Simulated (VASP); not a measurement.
Level of theory: vdW-DF2, VASP's PBE PAW potentials (set 64) (plane waves; VASP).

Input for VASP

**POSCAR**
```
Rb
4.8130480
 -0.5773502449   0.5773502449   0.5773502449
  0.5773502449  -0.5773502449   0.5773502449
  0.5773502449   0.5773502449  -0.5773502449
Rb
1
Direct
  0.0000000000   0.0000000000   0.0000000000
```

**INCAR**
```
SYSTEM = Rb
PREC = Accurate
ENCUT = 520
EDIFF = 1E-7
NELM = 100
ALGO = Normal
LREAL = .FALSE.
LASPH = .TRUE.
ISMEAR = 0
SIGMA = 0.05
GGA = ML
ZAB_VDW = -1.8867
LUSE_VDW = .TRUE.
AGGAC = 0.0
LMAXMIX = 4
LWAVE = .FALSE.
LCHARG = .FALSE.
LORBIT = 11
ICHARG = 11
```

### KPOINTS
```
k-points along high-symmetry lines
15
Line-mode
Reciprocal
  0.000000   0.000000   0.000000 ! GAMMA
  0.500000  -0.500000   0.500000 ! H

  0.500000  -0.500000   0.500000 ! H
  0.000000  -0.000000   0.500000 ! N

  0.000000  -0.000000   0.500000 ! N
  0.000000   0.000000   0.000000 ! GAMMA

  0.000000   0.000000   0.000000 ! GAMMA
  0.250000   0.250000   0.250000 ! P

  0.250000   0.250000   0.250000 ! P
  0.500000  -0.500000   0.500000 ! H

  0.250000   0.250000   0.250000 ! P
  0.000000  -0.000000   0.500000 ! N
```

POTCAR, in this order: Rb_sv (PBE.64 set). Program: vasp_std. Read from the step before: CHGCAR.

Output of the run:

File OSZICAR:
```
       N       E                     dE             d eps       ncg     rms          rms(c)
DAV:   1     0.476760565360E+02    0.47676E+02   -0.35256E+03  1440   0.838E+02
DAV:   2     0.350291262496E+01   -0.44173E+02   -0.43255E+02  1600   0.138E+02
DAV:   3     0.961044103012E+00   -0.25419E+01   -0.25362E+01  2000   0.388E+01
DAV:   4     0.884470081384E+00   -0.76574E-01   -0.76559E-01  2312   0.519E+00
DAV:   5     0.883641214999E+00   -0.82887E-03   -0.82881E-03  2104   0.377E-01
DAV:   6     0.883636835471E+00   -0.43795E-05   -0.43795E-05  2328   0.229E-02
DAV:   7     0.883636827997E+00   -0.74739E-08   -0.74453E-08  2248   0.122E-03
   1 F= 0.88363683E+00 E0= 0.88392974E+00  d E =-.585821E-03
```

File OUTCAR:
```
 val. band max:        0.3647265256   @ k =   0.1071  -0.1071   0.5000

 cond. band min:       0.4295436427   @ k =   0.0893   0.0893   0.4107



 k-point     1 :       0.0000    0.0000    0.0000
  band No.  band energies     occupation
      1     -28.9308      2.00000
      2     -12.9046      2.00000
      3     -12.9046      2.00000
      4     -12.9046      2.00000
      5      -2.0118      2.00000
      6       3.5704      0.00000
      7       3.5704      0.00000
      8       3.5704      0.00000

 k-point     2 :       0.0357   -0.0357    0.0357
  band No.  band energies     occupation
      1     -28.9307      2.00000
      2     -12.9067      2.00000
      3     -12.9056      2.00000
      4     -12.9056      2.00000
      5      -1.9793      2.00000
      6       3.5413      0.00000
      7       3.5413      0.00000
      8       3.5896      0.00000

 k-point     3 :       0.0714   -0.0714    0.0714
  band No.  band energies     occupation
      1     -28.9302      2.00000
      2     -12.9128      2.00000
      3     -12.9087      2.00000
      4     -12.9087      2.00000
      5      -1.8826      2.00000
      6       3.4643      0.00000
      7       3.4643      0.00000
      8       3.6472      0.00000

 k-point     4 :       0.1071   -0.1071    0.1071
  band No.  band energies     occupation
      1     -28.9296      2.00000
      2     -12.9220      2.00000
      3     -12.9136      2.00000
      4     -12.9136      2.00000
      5      -1.7238      2.00000
      6       3.3621      0.00000
      7       3.3622      0.00000
      8       3.7426      0.00000

 k-point     5 :       0.1429   -0.1429    0.1429
  band No.  band energies     occupation
      1     -28.9287      2.00000
      2     -12.9334      2.00000
      3     -12.9202      2.00000
      4     -12.9202      2.00000
      5      -1.5064      2.00000
      6       3.2586      0.00000
      7       3.2586      0.00000
      8       3.4182      0.00000
...
```

The density is held fixed in this step, so its total energy and stress have no physical meaning.

The crystal is elemental Rb in the bcc structure, a metal. The occupations in OUTCAR follow from a Fermi level fitted to the k-points of the path alone, which don't sample the zone evenly, so states near it can be wrongly shown as filled or empty. The band maximum and minimum rest on these occupations, and their difference is not a band gap. The Fermi level has to come from a run on a uniform mesh. It was relaxed first.
